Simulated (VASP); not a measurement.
VASP runs on SiNi (space group Pnma) share one base input (LDA (Ceperley-Alder, Perdew-Zunger), plane waves, VASP's LDA PAW potentials (set 64)) and change the settings named in each case.

**POSCAR**
```
SiNi
1
    5.0438510000     0.0000000000     0.0000000000
    0.0000000000     3.2581950000     0.0000000000
    0.0000000000     0.0000000000     5.4639540000
Si Ni
4 4
Direct
  0.8210900000   0.7500000000   0.5823200000
  0.1789100000   0.2500000000   0.4176800000
  0.6789100000   0.2500000000   0.0823200000
  0.3210900000   0.7500000000   0.9176800000
  0.5079500000   0.2500000000   0.6885200000
  0.4920500000   0.7500000000   0.3114800000
  0.9920500000   0.7500000000   0.1885200000
  0.0079500000   0.2500000000   0.8114800000
```

INCAR:
```
! general
SYSTEM  = SiNi
PREC    = Accurate
ENCUT   = 300   ! plane-wave cut-off (eV)
LREAL   = .False.
LASPH   = .True.

! electronic loop
EDIFF   = 1E-6
NELM    = 100   ! most electronic steps
ALGO    = Normal
LMAXMIX = 4   ! l cut-off of mixed one-centre charges

! smearing
ISMEAR  = -1
SIGMA   = 0.1   ! width (eV)

! ions
ISIF    = 2

! output
LWAVE   = .False.
LCHARG  = .False.
```

### KPOINTS
```
Automatic mesh
0
Gamma
6 9 5
0 0 0
```

POTCAR, in this order: Si Ni (LDA.64 set). Program: vasp_std.

| change | E(σ→0) (eV/atom) | pressure (GPa) | largest force (eV/Å) | −TS (eV) |
|---|---|---|---|---|
| base run | -6.8739 | 6.04 | 0.194 | -0.0755 |
| EDIFF = 1E-03 | -6.8739 | 7.22 | 0.197 | -0.0755 |
| ISPIN = 2, parallel starting moments of 3 μB on Ni (the base run has no spin polarisation) | -6.8739 | 6.11 | 0.194 | -0.0755 |
| GGA = RP, IVDW = 11, POTCAR Si Ni (PBE.64 set) | -6.0000 | 11.76 | 0.268 | -0.0755 |
| ISMEAR = 0, SIGMA = 0.05 | -6.8734 | 5.93 | 0.200 | -0.0048 |
| SIGMA = 0.3, KPOINTS 5×8×5 Γ-centred mesh | -6.8723 | 6.70 | 0.169 | -0.6943 |
| ENCUT = 180 | -6.3215 | -113.15 | 0.356 | -0.0735 |
 Energies of different potentials or functionals have different zeros. The pressures include Pulay stress from the finite plane-wave basis. At ENCUT = 180 it dominates, so −113.15 GPa is an artefact of the low cut-off and not a real tension in the crystal.

Left out are runs that ran out of time, are held back, or changed the cell or the kind of run, fixed moments of cells without a moment, rows past the twelfth, gaps on odd meshes, pressures of charged cells and columns that move by less than the noise.

The structure comes from a computed database's SiNi entry. The cell was not relaxed at this level, forces remain on its atoms, its lattice was scaled by up to 2.5 %.
